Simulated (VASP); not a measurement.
# LuBi (P6_3/mmc) in VASP: a series of runs, part 2 of 2

VASP 6.6.1. The steps go on from the part before.

## (3) Single point, PBEsol

The input, INCAR:

```
  PREC = Accurate
  ENCUT = 520
  EDIFF = 1E-6
  ISMEAR = 0
  SIGMA = 0.05
  LREAL = False
  LASPH = True
  NELM = 100
  ALGO = Normal
  ISIF = 2
  LWAVE = False
  LCHARG = False
  GGA = PS
  NBANDS = 48
```

The input, KPOINTS:

```
Automatic mesh
0
Gamma
  8 8 6
```

The input, POSCAR:

```
LuBi
1.0
    4.3329667939      0.0000000000      0.0000000000
   -2.1664833969      3.7524593173      0.0000000000
    0.0000000000      0.0000000000      7.2586646288
Lu Bi
2 2
Direct
    0.0000000000      0.0000000000      0.0000000000
    0.0000000000      0.0000000000      0.5000000000
    0.3333333333      0.6666666667      0.2500000000
    0.6666666667      0.3333333333      0.7500000000
```

Potentials or basis: VASP PAW PBE potentials, release 64 (Lu, Bi_d).

Command:

```
> cat potpaw_PBE.64/Lu/POTCAR potpaw_PBE.64/Bi_d/POTCAR > POTCAR
> mpirun -np 1 vasp_std > vasp.out
```

OUTCAR:

```text
PREC = Accurate
   ENCUT = 520
   EDIFF = 1E-6
   ISMEAR = 0
   LREAL = False
   LASPH = True
   NELM = 100
   ISIF = 2
   GGA = PS

 ion  position               nearest neighbor table
   1  0.000  0.000  0.000-   3 3.09   4 3.09   3 3.09   4 3.09   4 3.09   3 3.09   2 3.63   2 3.63

   2  0.000  0.000  0.500-   3 3.09   4 3.09   3 3.09   4 3.09   4 3.09   3 3.09   1 3.63   1 3.63

   3  0.333  0.667  0.250-   1 3.09   2 3.09   1 3.09   2 3.09   1 3.09   2 3.09
   4  0.667  0.333  0.750-   1 3.09   2 3.09   1 3.09   2 3.09   1 3.09   2 3.09

  LATTYP: Found a hexagonal cell.
 ALAT       =     4.3329667939
 C/A-ratio  =     1.6752181528

  Lattice vectors:

 A1 = (   4.3329667939,   0.0000000000,   0.0000000000)
 A2 = (  -2.1664833969,   3.7524593173,   0.0000000000)
 A3 = (   0.0000000000,   0.0000000000,   7.2586646288)

Analysis of symmetry for initial positions (statically):
=====================================================================
 Subroutine PRICEL returns:
 Original cell was already a primitive cell.

 Routine SETGRP: Setting up the symmetry group for a
 hexagonal supercell.

 Subroutine GETGRP returns: Found 24 space group operations
 (whereof 12 operations were pure point group operations)
 out of a pool of 24 trial point group operations.

The static configuration has the point symmetry D_3d.
 The point group associated with its full space group is D_6h.

Analysis of symmetry for dynamics (positions and initial velocities):
=====================================================================
 Subroutine PRICEL returns:
 Original cell was already a primitive cell.

 Routine SETGRP: Setting up the symmetry group for a
 hexagonal supercell.

 Subroutine GETGRP returns: Found 24 space group operations
 (whereof 12 operations were pure point group operations)
 out of a pool of 24 trial point group operations.

[... 122 lines left out ...]
   IALGO  =     38    algorithm
   IMIX   =      4    mixing-type and parameters
     AMIX     =   0.40;   BMIX     =  1.00
     AMIX_MAG =   1.60;   BMIX_MAG =  1.00
  volume/ion in A,a.u.               =      29.51       199.11
  Fermi-wavevector in a.u.,A,eV,Ry     =   1.438088  2.717592 28.138170  2.068097
  Thomas-Fermi vector in A             =   2.557094
   LORBIT       =      0    0 simple, 1 ext, 2 COOP (PROOUT), +10 PAW based schemes
   GGA     = PS    functional components
   LHFCALC =     F    Hartree Fock is set to
   AEXX    =    0.0000 exact exchange contribution
   IVDW    =     0    specifies the selected vdW correction
   LEPSILON=     F    determine dielectric tensor
   LRPA    =     F    only Hartree local field effects (RPA)
 non-spin polarized calculation
 Gauss-broadening in eV      SIGMA  =   0.05
  energy-cutoff  :      520.00
  volume of cell :      118.02
 maximum number of plane-waves:      3200
   NGX = 17   NGY = 17   NGZ = 27

 number of electron      80.0000016 magnetization

 Free energy of the ion-electron system (eV)
  ---------------------------------------------------
  ext. energy  EPLUGINS =         0.00000000
  ---------------------------------------------------
  free energy    TOTEN  =       -21.47910534 eV

  energy without entropy =      -21.47764749  energy(sigma->0) =      -21.47837642

 E-fermi :   4.9951     XC(G=0): -10.5511

 val. band max:        4.9848436016   @ k =   0.1250   0.0000   0.0000
 cond. band min:       5.0403891361   @ k =   0.1250   0.0000   0.1667
 fundamental gap:      0.0555455344
 Fermi energy:         4.9950546142

 k-point     1 :       0.0000    0.0000    0.0000
  band No.  band energies     occupation
      1     -51.6810      2.00000
      2     -51.6760      2.00000
      3     -22.3975      2.00000
      4     -22.3747      2.00000
      5     -22.3747      2.00000
      6     -22.3580      2.00000
[... 1213 lines left out ...]
     47       8.6431      0.00000
     48       9.1376      0.00000

 [... further k-points ...]

------------------------ aborting loop because EDIFF is reached ----------------------------------------

  FORCE on cell =-STRESS in cart. coord.  units (eV):
  Direction    XX          YY          ZZ          XY          YZ          ZX
  --------------------------------------------------------------------------------------
  -------------------------------------------------------------------------------------
  Total        0.0333381      0.0333381      0.0686423      0.0000000      0.0000000     -0.0000000
  in kB        0.4525785      0.4525785      0.9318466      0.0000000      0.0000000     -0.0000000
  external PRESSURE =       0.6123345 kB  Pullay stress =       0.0000000 kB

 VOLUME and BASIS-vectors are now :
 -----------------------------------------------------------------------------
  energy-cutoff  :      520.00
  volume of cell :      118.02
      direct lattice vectors                 reciprocal lattice vectors
     4.332966794  0.000000000  0.000000000     0.230788752  0.133245948  0.000000000
    -2.166483397  3.752459317  0.000000000     0.000000000  0.266491896  0.000000000
     0.000000000  0.000000000  7.258664629     0.000000000  0.000000000  0.137766387

 POSITION                                       TOTAL-FORCE (eV/Angst)
 -----------------------------------------------------------------------------------
      0.00000      0.00000      0.00000         0.000000      0.000000     -0.000000
      0.00000      0.00000      3.62933         0.000000      0.000000     -0.000000
     -0.00000      2.50164      1.81467         0.000000     -0.000000     -0.000000
      2.16648      1.25082      5.44400        -0.000000      0.000000      0.000000
 -----------------------------------------------------------------------------------
    total drift:                                0.000000     -0.000000      0.000000

  FREE ENERGIE OF THE ION-ELECTRON SYSTEM (eV)
  ---------------------------------------------------
  free  energy   TOTEN  =       -21.4791053402 eV

  energy  without entropy=      -21.4776474948  energy(sigma->0) =      -21.47837642
```

OSZICAR:

```text
N       E                     dE             d eps       ncg     rms          rms(c)
DAV:   1     0.738121116081E+03    0.73812E+03   -0.33821E+04  5840   0.516E+03
DAV:   2     0.101629770888E+03   -0.63649E+03   -0.61147E+03  4288   0.805E+02
DAV:   3    -0.109354561116E+02   -0.11257E+03   -0.11035E+03  4200   0.229E+02
DAV:   4    -0.213472780200E+02   -0.10412E+02   -0.10309E+02  5688   0.632E+01
DAV:   5    -0.219482303848E+02   -0.60095E+00   -0.59911E+00  6024   0.118E+01    0.759E+00
DAV:   6    -0.215669600871E+02    0.38127E+00   -0.10546E+00  6440   0.147E+01    0.376E+00
DAV:   7    -0.214798490510E+02    0.87111E-01   -0.42322E-01  5888   0.403E+00    0.711E-01
DAV:   8    -0.214783214918E+02    0.15276E-02   -0.53227E-02  5280   0.215E+00    0.230E-01
DAV:   9    -0.214789553245E+02   -0.63383E-03   -0.38852E-03  5248   0.605E-01    0.950E-02
DAV:  10    -0.214791039206E+02   -0.14860E-03   -0.97928E-04  6104   0.268E-01    0.266E-02
DAV:  11    -0.214791060869E+02   -0.21663E-05   -0.86607E-05  5032   0.665E-02    0.109E-02
DAV:  12    -0.214791052690E+02    0.81786E-06   -0.13152E-05  5312   0.331E-02    0.195E-03
DAV:  13    -0.214791053402E+02   -0.71195E-07   -0.16115E-06  3480   0.904E-03
   1 F= -.21479105E+02 E0= -.21478376E+02  d E =-.145785E-02
```

It took 2.7 min on 1 thread of Intel Xeon Platinum 8259CL at 2.50GHz (Skylake/Cascade Lake), shared host; peak memory 0.35 GiB.

Results:

- Free energy: -21.4791 eV
- Pressure: 0.1 GPa
- Band gap on the k mesh: zero (bands 40 and 41 overlap by 1.38 eV)

Caveat: the PAW data sets were made with another functional, which shifts forces and pressure a little; spin-orbit coupling is left out, which moves the levels of the heavy elements.
